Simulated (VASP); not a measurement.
# HfOs (F-43m) in VASP: notebook

HfOs is run at these levels: PBE; tasks: single point, relaxation of cell and atoms.

Program: VASP 6.6.1. These are calculated values, not measurements. Logs are shortened: lines on timing, memory, paths and dates and some standing lists are left out, and cuts for length are marked.

## (1) The cell of the first run

It takes space group F-43m (No. 216, cubic). The conventional cell has a = 5.949 Å, b = 5.949 Å, c = 5.949 Å, α = 90.00°, β = 90.00°, γ = 90.00°. Within 3.4 Å of Hf (site symmetry -43m) lie 4 Os at 2.58 Å. Within 3.4 Å of Os (site symmetry -43m) lie 4 Hf at 2.58 Å.

The cell was generated, and may not be a known phase.

## (2) Single point, PBE, collinear spin

Contents of INCAR:

```
PREC     = Accurate       # precision mode
ENCUT    = 600            # plane-wave cutoff, eV
EDIFF    = 1E-6           # SCF threshold, eV
ISMEAR   = 0              # smearing method
SIGMA    = 0.1            # smearing width, eV
LREAL    = F              # projectors in reciprocal space
LASPH    = T              # aspherical terms in the spheres
NELM     = 200            # most SCF steps
ALGO     = Normal         # electronic algorithm
ISIF     = 2              # what is computed and relaxed
LWAVE    = F              # write WAVECAR
LCHARG   = F              # write CHGCAR
ISPIN    = 2              # spin polarisation
MAGMOM   = 0 1            # initial moments
LORBIT   = 11             # projections on sites
LMAXMIX  = 4              # l up to which the mixer works
GGA      = PE             # functional
NBANDS   = 20             # bands
GGA_COMPAT= F
```

Contents of KPOINTS:

```
regular mesh
0
Gamma
  6 6 6
```

Contents of POSCAR:

```
HfOs
1.0
    0.0000000000      2.9743048526      2.9743048526
    2.9743048526      0.0000000000      2.9743048526
    2.9743048526      2.9743048526      0.0000000000
Hf Os
1 1
Direct
    0.0000000000      0.0000000000      0.0000000000
    0.7500000000      0.7500000000      0.7500000000
```

Potentials or basis: VASP PAW PBE potentials, release 64 (Hf_pv, Os).

Command:

```console
$ cat potpaw_PBE.64/Hf_pv/POTCAR potpaw_PBE.64/Os/POTCAR > POTCAR
$ mpirun -np 1 vasp_std > vasp.out
```

OUTCAR:

```text
PREC = Accurate
   ENCUT = 600
   EDIFF = 1E-6
   ISMEAR = 0
   LREAL = F
   LASPH = T
   NELM = 200
   ISIF = 2
   ISPIN = 2
   LORBIT = 11
   GGA = PE

 ion  position               nearest neighbor table
   1  0.000  0.000  0.000-   2 2.58   2 2.58   2 2.58   2 2.58
   2  0.750  0.750  0.750-   1 2.58   1 2.58   1 2.58   1 2.58

  LATTYP: Found a face centered cubic cell.
 ALAT       =     5.9486097052

  Lattice vectors:

 A1 = (   0.0000000000,   2.9743048526,   2.9743048526)
 A2 = (   2.9743048526,   0.0000000000,   2.9743048526)
 A3 = (   2.9743048526,   2.9743048526,   0.0000000000)

Analysis of symmetry for initial positions (statically):
=====================================================================
 Subroutine PRICEL returns:
 Original cell was already a primitive cell.

 Routine SETGRP: Setting up the symmetry group for a
 face centered cubic supercell.

 Subroutine GETGRP returns: Found 24 space group operations
 (whereof 24 operations were pure point group operations)
 out of a pool of 48 trial point group operations.

The static configuration has the point symmetry T_d .

Analysis of symmetry for dynamics (positions and initial velocities):
=====================================================================
 Subroutine PRICEL returns:
 Original cell was already a primitive cell.

 Routine SETGRP: Setting up the symmetry group for a
 face centered cubic supercell.

 Subroutine GETGRP returns: Found 24 space group operations
 (whereof 24 operations were pure point group operations)
 out of a pool of 48 trial point group operations.

The dynamic configuration has the point symmetry T_d .

Analysis of structural, dynamic, and magnetic symmetry:
=====================================================================
 Subroutine PRICEL returns:
 Original cell was already a primitive cell.

 Routine SETGRP: Setting up the symmetry group for a
 face centered cubic supercell.

 Subroutine GETGRP returns: Found 24 space group operations
 (whereof 24 operations were pure point group operations)
 out of a pool of 48 trial point group operations.

The overall configuration has the point symmetry T_d .

 Subroutine INISYM returns: Found 24 space group operations
 (whereof 24 operations are pure point group operations),
 and found     1 'primitive' translations

----------------------------------------------------------------------------------------

                                     Primitive cell

  volume of cell :      52.6243

  direct lattice vectors                    reciprocal lattice vectors
     0.000000000  2.974304853  2.974304853    -0.168106507  0.168106507  0.168106507
     2.974304853  0.000000000  2.974304853     0.168106507 -0.168106507  0.168106507
     2.974304853  2.974304853  0.000000000     0.168106507  0.168106507 -0.168106507

  length of vectors
     4.206302261  4.206302261  4.206302261     0.291169011  0.291169011  0.291169011

  position of ions in fractional coordinates (direct lattice)
     0.000000000  0.000000000  0.000000000
     0.750000000  0.750000000  0.750000000

  ion indices of the primitive-cell ions
   primitive index   ion index
                 1           1
                 2           2

----------------------------------------------------------------------------------------

 KPOINTS: regular mesh

Automatic generation of k-mesh.
 Grid dimensions read from file:
 generate k-points for:    6    6    6

 Generating k-lattice:

  Cartesian coordinates                     Fractional coordinates (reciprocal lattice)
    -0.028017751  0.028017751  0.028017751     0.166666667  0.000000000  0.000000000
     0.028017751 -0.028017751  0.028017751     0.000000000  0.166666667  0.000000000
     0.028017751  0.028017751 -0.028017751     0.000000000  0.000000000  0.166666667

  Length of vectors
     0.048528169  0.048528169  0.048528169

  Shift w.r.t. Gamma in fractional coordinates (k-lattice)
     0.000000000  0.000000000  0.000000000

 Subroutine IBZKPT returns following result:
 ===========================================

 Found     16 irreducible k-points:

 Following reciprocal coordinates:
            Coordinates               Weight
  0.000000  0.000000  0.000000      1.000000
  0.166667  0.000000  0.000000      8.000000
  0.333333  0.000000  0.000000      8.000000
  0.500000  0.000000  0.000000      4.000000
  0.166667  0.166667  0.000000      6.000000
  0.333333  0.166667  0.000000     24.000000
[... 8 lines left out ...]
 -0.333333  0.333333  0.166667     24.000000
 -0.333333  0.500000  0.166667     12.000000
   k-points           NKPTS =     16   k-points in BZ     NKDIM =     16   number of bands    NBANDS=     20
   number of dos      NEDOS =    301   number of ions     NIONS =      2
   total plane-waves  NPLWV =  46656
   dimension x,y,z NGX =    36 NGY =   36 NGZ =   36
   dimension x,y,z NGXF=    72 NGYF=   72 NGZF=   72
   ions per type =               1   1
   NGX,Y,Z   is equivalent  to a cutoff of  14.23, 14.23, 14.23 a.u.
   NGXF,Y,Z  is equivalent  to a cutoff of  28.46, 28.46, 28.46 a.u.
 SYSTEM =  unknown system
   PREC   = accura    normal or accurate (medium, high low for compatibility)
   ISTART =      0    job   : 0-new  1-cont  2-samecut
   ICHARG =      2    charge: 1-file 2-atom 10-const
   ISPIN  =      2    spin polarized calculation?
   LNONCOLLINEAR =      F non collinear calculations
   LSORBIT =      F    spin-orbit coupling
   LASPH  =      T    aspherical Exc in radial PAW
   ENCUT  =  600.0 eV  44.10 Ry    6.64 a.u.   8.40  8.40  8.40*2*pi/ulx,y,z
   NELM   =    200;   NELMIN=  2; NELMDL= -5     # of ELM steps
   EDIFF  = 0.1E-05   stopping-criterion for ELM
   LREAL  =      F    real-space projection
   EDIFFG = 0.1E-04   stopping-criterion for IOM
   NSW    =      0    number of steps for IOM
   IBRION =     -1    ionic relax: 0-MD 1-quasi-New 2-CG
   NFREE  =      0    steps in history (QN), initial steepest desc. (CG)
   ISIF   =      2    stress and relaxation
   ISYM   =      2    0-nonsym 1-usesym 2-fastsym
   POTIM  = 0.5000    time-step for ionic-motion
   TEBEG  =    0.0;   TEEND  =   0.0 temperature during run
   PSTRESS=    0.0 pullay stress
   NELECT =      18.0000    total number of electrons
   NUPDOWN=      -1.0000    fix difference up-down
   EMIN   =  10.00;   EMAX   =-10.00  energy-range for DOS
   EFERMI =   0.00;   METHOD = LEGACY
   ISMEAR =     0;   SIGMA  =   0.10  broadening in eV -4-tet -1-fermi 0-gaus
   EFERMI_NEDOS =   21; number of points for ismear=-14 and -15
   IALGO  =     38    algorithm
   IMIX   =      4    mixing-type and parameters
     AMIX     =   0.40;   BMIX     =  1.00
     AMIX_MAG =   1.60;   BMIX_MAG =  1.00
  volume/ion in A,a.u.               =      26.31       177.56
  Fermi-wavevector in a.u.,A,eV,Ry     =   1.144907  2.163560 17.834679  1.310812
  Thomas-Fermi vector in A             =   2.281597
   LORBIT       =     11    0 simple, 1 ext, 2 COOP (PROOUT), +10 PAW based schemes
   GGA     = PE    functional components
   LHFCALC =     F    Hartree Fock is set to
   AEXX    =    0.0000 exact exchange contribution
   IVDW    =     0    specifies the selected vdW correction
   LEPSILON=     F    determine dielectric tensor
   LRPA    =     F    only Hartree local field effects (RPA)
 spin polarized calculation
 Gauss-broadening in eV      SIGMA  =   0.10
  energy-cutoff  :      600.00
  volume of cell :       52.62
 maximum number of plane-waves:      1807
 NGX is ok and might be reduce to    36
   NGX = 17   NGY = 17   NGZ = 17

 number of electron      18.0000000 magnetization      -0.0247633

 number of electron      18.0000000 magnetization       0.0002043

 Free energy of the ion-electron system (eV)
  ---------------------------------------------------
  ext. energy  EPLUGINS =         0.00000000
  ---------------------------------------------------
  free energy    TOTEN  =       -18.68990984 eV

  energy without entropy =      -18.68505351  energy(sigma->0) =      -18.68748167

 E-fermi :   2.4422     XC(G=0): -10.1090

 val. band max:        2.3840590498   @ k =  -0.3333   0.3333   0.0000
 cond. band min:       2.5219248261   @ k =   0.5000   0.5000   0.0000
 fundamental gap:      0.1378657762
 Fermi energy:         2.4422302355

 spin component 1

 k-point     1 :       0.0000    0.0000    0.0000
  band No.  band energies     occupation
      1     -27.4769      1.00000
      2     -27.4769      1.00000
      3     -27.4769      1.00000
      4      -3.1469      1.00000
      5       0.9870      1.00000
      6       0.9870      1.00000
[... 12 lines left out ...]
     19      14.4560      0.00000
     20      15.9506      0.00000
[... 323 lines left out ...]
 k-point    16 :      -0.3333    0.5000    0.1667
  band No.  band energies     occupation
      1     -27.5071      1.00000
      2     -27.4787      1.00000
      3     -27.4710      1.00000
      4       0.1714      1.00000
      5       0.2025      1.00000
      6       1.1069      1.00000
[... 12 lines left out ...]
     19      15.6555      0.00000
     20      15.9510      0.00000
 Fermi energy:         2.4422302355

 spin component 2

 k-point     1 :       0.0000    0.0000    0.0000
  band No.  band energies     occupation
      1     -27.4769      1.00000
      2     -27.4769      1.00000
      3     -27.4769      1.00000
      4      -3.1469      1.00000
      5       0.9871      1.00000
      6       0.9871      1.00000
[... 12 lines left out ...]
     19      14.4561      0.00000
     20      15.9506      0.00000
[... 323 lines left out ...]
 k-point    16 :      -0.3333    0.5000    0.1667
  band No.  band energies     occupation
      1     -27.5071      1.00000
      2     -27.4787      1.00000
      3     -27.4710      1.00000
      4       0.1715      1.00000
      5       0.2026      1.00000
      6       1.1069      1.00000
[... 12 lines left out ...]
     19      15.6558      0.00000
     20      15.9510      0.00000

------------------------ aborting loop because EDIFF is reached ----------------------------------------

  FORCE on cell =-STRESS in cart. coord.  units (eV):
  Direction    XX          YY          ZZ          XY          YZ          ZX
  --------------------------------------------------------------------------------------
  -------------------------------------------------------------------------------------
  Total       -0.0922989     -0.0922989     -0.0922989      0.0000000      0.0000000     -0.0000000
  in kB       -2.8100920     -2.8100920     -2.8100920      0.0000000      0.0000000     -0.0000000
  external PRESSURE =      -2.8100920 kB  Pullay stress =       0.0000000 kB

 VOLUME and BASIS-vectors are now :
 -----------------------------------------------------------------------------
  energy-cutoff  :      600.00
  volume of cell :       52.62
      direct lattice vectors                 reciprocal lattice vectors
     0.000000000  2.974304853  2.974304853    -0.168106507  0.168106507  0.168106507
     2.974304853  0.000000000  2.974304853     0.168106507 -0.168106507  0.168106507
     2.974304853  2.974304853  0.000000000     0.168106507  0.168106507 -0.168106507

 POSITION                                       TOTAL-FORCE (eV/Angst)
 -----------------------------------------------------------------------------------
      0.00000      0.00000      0.00000         0.000000      0.000000     -0.000000
      4.46146      4.46146      4.46146        -0.000000     -0.000000      0.000000
 -----------------------------------------------------------------------------------
    total drift:                               -0.000000     -0.000000     -0.000000

  FREE ENERGIE OF THE ION-ELECTRON SYSTEM (eV)
  ---------------------------------------------------
  free  energy   TOTEN  =       -18.6899098369 eV

  energy  without entropy=      -18.6850535081  energy(sigma->0) =      -18.68748167

 total charge

# of ion       s       p       d       tot
------------------------------------------
    1        0.442   6.343   1.677   8.462
    2        0.801   0.147   6.422   7.370
--------------------------------------------------
tot          1.244   6.489   8.099  15.832

 magnetization (x)

# of ion       s       p       d       tot
------------------------------------------
    1       -0.000  -0.000  -0.000  -0.000
    2       -0.000  -0.000   0.000   0.000
--------------------------------------------------
tot         -0.000  -0.000   0.000   0.000
```

Run time: 58 s. Hardware: 1 thread of Intel Xeon (Emerald Rapids), shared host; peak memory 0.25 GiB.

Results:

```yaml
Free_energy: -18.6899 eV
Pressure: -0.3 GPa
Band_gap_on_the_k_mesh: zero (filled and empty bands overlap)
Net_moment: 0.00 μB per cell
Valence_electrons_inside_the_program's_atomic_spheres: Hf 8.46; Os 7.37
```

Caveat: spin-orbit coupling is left out, which moves the levels of the heavy elements.

(Part 1 of 2 ends here.)

The gap in the log of VASP goes by the Fermi energy; the results here count the filled bands.